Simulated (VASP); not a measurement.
Computed with PBEsol GGA, VASP's PBE PAW potentials (set 64) (plane waves; VASP 6.6.1).

Gaps are without spin-orbit coupling.

The volume per atom is 23.74 Å³/atom and the band gap (over mesh and band path) is 0.98 eV. The smallest direct gap (over mesh and band path) is 0.98 eV.

### Question
Which relaxed crystal gives these values?
A. BeBr2, Ibam (72)
B. Zn3CdSe4, P-43m (215)
C. HgTe, P3_121 (152)
D. Si2N2O, Cmc2_1 (36)

### Answer
B, Zn3CdSe4, P-43m (215)
